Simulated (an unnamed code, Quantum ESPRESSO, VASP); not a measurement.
# Tc₂N (P6_3/mmc, 6 atoms in the cell) computed with different codes at matched settings

Self-consistent single point.

```
Tc2N
1.0
    2.82470     0.00000     0.00000
   -1.41235     2.44626     0.00000
    0.00000     0.00000     9.68079
Tc N
4 2
Direct
  0.33333   0.66667   0.39245
  0.66667   0.33333   0.60755
  0.66667   0.33333   0.89245
  0.33333   0.66667   0.10755
  0.33333   0.66667   0.75000
  0.66667   0.33333   0.25000
```

Shared settings, as the unnamed code writes them: kpoints.mp_grid.grid = 4 4 1; scf.occupations.method = gaussian; scf.occupations.width = 0.1 eV. Potentials and cutoffs stand in the table.

| code | model | pressure (GPa) | largest force (eV/Å) | cutoff |
|---|---|---|---|---|
| VASP | LDA (PZ), VASP's LDA PAW potentials (set 64) | -15.32 | 1.110 | 400 eV |
| unnamed code | LDA (PW92), PAW files | -12.31 | 1.115 | default |
| Quantum ESPRESSO | LDA (PZ), GBRV 1.5 ultrasoft (LDA) pseudopotentials | -12.35 | 1.101 | 40 Ry |

On the unnamed code's run: spin polarisation is off.

The spread over the programs that give each value: pressure within 3.01 GPa; largest force within 0.014 eV/Å.

The unnamed code's pressure is given at a fixed set of plane waves, as the other plane-wave codes print theirs; with its correction for the finite basis it is -12.24 GPa. The same LDA comes in different parametrisations, which differ slightly. In the pressure, VASP (by 2.97) lies more than 1 GPa from the median of the plane-wave programs.

On the base mesh (11 11 3) the same programs gave: Quantum ESPRESSO pressure -12.50 GPa; the unnamed code pressure -12.46 GPa; VASP pressure -15.48 GPa. The largest force there is only 0.30 eV/Å in Quantum ESPRESSO and 0.31 eV/Å in the unnamed code: the forces of about 1.1 eV/Å in the table come from the coarse 4 4 1 mesh, and their agreement between codes doesn't make them converged.

VASP's run is marked for a possible Pulay error in its stress at this cutoff; no cutoff test was made.

The starting cell comes from a database of computed structures (which also holds hypothetical and non-ambient phases and stackings), without a prior relaxation at this level.

Left out of this page: ABINIT, Elk, FLEUR and SIESTA (not drawn, or without a comparable value).

Keys are those of the unnamed code.
